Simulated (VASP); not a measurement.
All values below come from LDA (Ceperley-Alder, Perdew-Zunger), VASP's LDA PAW potentials (set 64) (plane waves; VASP).

Input for VASP

**POSCAR**
```
Be
1
    1.0678476219    -1.8495661572    -0.0000000000
    1.0678476219     1.8495661572     0.0000000000
    0.0000000000     0.0000000000     3.3894570937
Be
2
Direct
  0.3333330000   0.6666670000   0.2500000000
  0.6666670000   0.3333330000   0.7500000000
```

**INCAR**
```
LCHARG = .False.
ISIF = 3   # ions, shape and volume
SYSTEM = Be
LASPH = .True.   # aspherical one-centre terms
PSTRESS = 200   # kbar
SIGMA = 0.1   # width (eV)
IBRION = 2   # conjugate gradients
ENCUT = 500
NELM = 100   # most electronic steps
LREAL = .False.   # projection in real space or not
LWAVE = .False.
ISMEAR = 1
ALGO = Normal
NSW = 40   # most ionic steps
EDIFFG = -0.02   # ionic stop
EDIFF = 1E-6   # SCF stop (eV)
PREC = Accurate
```

**KPOINTS**
```
K-points
0
gamma
  19 19 11
0 0 0
```

POTCAR, in this order: Be (LDA.64 set). Program: vasp_std.

The run wrote:

**OSZICAR**
```
       N       E                     dE             d eps       ncg     rms          rms(c)
DAV:   1    -0.361369552254E+01   -0.36137E+01   -0.18303E+03  2952   0.540E+02
DAV:   2    -0.839364506826E+01   -0.47799E+01   -0.45015E+01  4344   0.534E+01
DAV:   3    -0.840960255986E+01   -0.15957E-01   -0.15957E-01  3552   0.358E+00
DAV:   4    -0.840960658094E+01   -0.40211E-05   -0.40206E-05  4260   0.562E-02
DAV:   5    -0.840960658095E+01   -0.60680E-11   -0.55945E-09  3486   0.378E-04    0.144E+00
DAV:   6    -0.835059123661E+01    0.59015E-01   -0.41812E-03  3240   0.692E-01    0.870E-01
DAV:   7    -0.832467722593E+01    0.25914E-01   -0.63326E-03  3324   0.840E-01    0.280E-02
DAV:   8    -0.832466474806E+01    0.12478E-04   -0.12867E-05  4308   0.414E-02    0.694E-03
DAV:   9    -0.832466317508E+01    0.15730E-05   -0.82065E-07  3162   0.998E-03    0.639E-04
DAV:  10    -0.832466316535E+01    0.97283E-08   -0.41613E-09  2148   0.711E-04
   1 F= -.66533467E+01 E0= -.66533398E+01  d E =-.665335E+01
```

### OUTCAR
```
------------------------ aborting loop because EDIFF is reached ----------------------------------------
  FORCE on cell =-STRESS in cart. coord.  units (eV):
  Direction    XX          YY          ZZ          XY          YZ          ZX
  --------------------------------------------------------------------------------------
  Total        1.6545720      1.6545717      1.6530560      0.0000000      0.0000000      0.0000000
  in kB      197.9962483    197.9962101    197.8148374      0.0000000      0.0000000      0.0000000
  external PRESSURE =      -2.0642347 kB  Pullay stress =     200.0000000 kB
  volume of cell :       13.39
      direct lattice vectors                 reciprocal lattice vectors
     1.067847622 -1.849566157  0.000000000     0.468231599 -0.270333666  0.000000000
     1.067847622  1.849566157  0.000000000     0.468231599  0.270333666  0.000000000
     0.000000000  0.000000000  3.389457094     0.000000000  0.000000000  0.295032500
 POSITION                                       TOTAL-FORCE (eV/Angst)
 -----------------------------------------------------------------------------------
      1.06785      0.61652      0.84736         0.000000     -0.000000      0.000000
      1.06785     -0.61652      2.54209        -0.000000      0.000000      0.000000
 -----------------------------------------------------------------------------------
    total drift:                                0.000000     -0.000003      0.000005
  FREE ENERGIE OF THE ION-ELECTRON SYSTEM (eV)
  ---------------------------------------------------
  free  energy   TOTEN  =        -8.3246631653 eV

  energy  without entropy=       -8.3246427607  energy(sigma->0) =       -8.32465636
  enthalpy is  TOTEN    =        -6.6533466504 eV   P V=        1.6713165149

 reached required accuracy - stopping structural energy minimisation
```
(Selected blocks of OUTCAR.)

**OUTCAR**
```
 val. band max:        8.1638206418   @ k =   0.3158   0.1053   0.0000

 cond. band min:       8.3616901650   @ k =   0.2632   0.2632   0.0909


 Fermi energy:         8.1697353368

 k-point     1 :       0.0000    0.0000    0.0000
  band No.  band energies     occupation
      1      -3.9110      2.00000
      2       3.0349      2.00000
      3       9.9106     -0.00000
      4      26.2988      0.00000
      5      26.2988      0.00000
      6      29.4379      0.00000

 k-point     2 :       0.0526   -0.0000    0.0000
  band No.  band energies     occupation
      1      -3.8282      2.00000
      2       3.1523      2.00000
      3       9.9180     -0.00000
      4      25.5730      0.00000
      5      25.7116      0.00000
      6      29.4706      0.00000

 k-point     3 :       0.1053   -0.0000    0.0000
  band No.  band energies     occupation
      1      -3.5798      2.00000
      2       3.5045      2.00000
      3       9.9355     -0.00000
      4      23.7724      0.00000
      5      24.5201      0.00000
      6      29.4998      0.00000

 k-point     4 :       0.1579   -0.0000    0.0000
  band No.  band energies     occupation
      1      -3.1649      2.00000
      2       4.0903      2.00000
      3       9.9428     -0.00000
      4      21.5220      0.00000
      5      23.2408      0.00000
      6      29.3168      0.00000

 k-point     5 :       0.2105   -0.0000    0.0000
  band No.  band energies     occupation
      1      -2.5830      2.00000
      2       4.9080      2.00000
      3       9.8839     -0.00000
      4      19.2742      0.00000
      5      22.0482      0.00000
      6      27.7756      0.00000

 k-point     6 :       0.2632   -0.0000    0.0000
  band No.  band energies     occupation
      1      -1.8346      2.00000
      2       5.9539      2.00000
      3       9.6303     -0.00000
      4      17.3657      0.00000
      5      21.0099      0.00000
      6      25.3166      0.00000
...
```

The crystal is elemental Be in the hcp structure. It is a metal: the separate band edges in the log come from the finite k-mesh and are no real gap. It was relaxed first under an external pressure of 20 GPa.
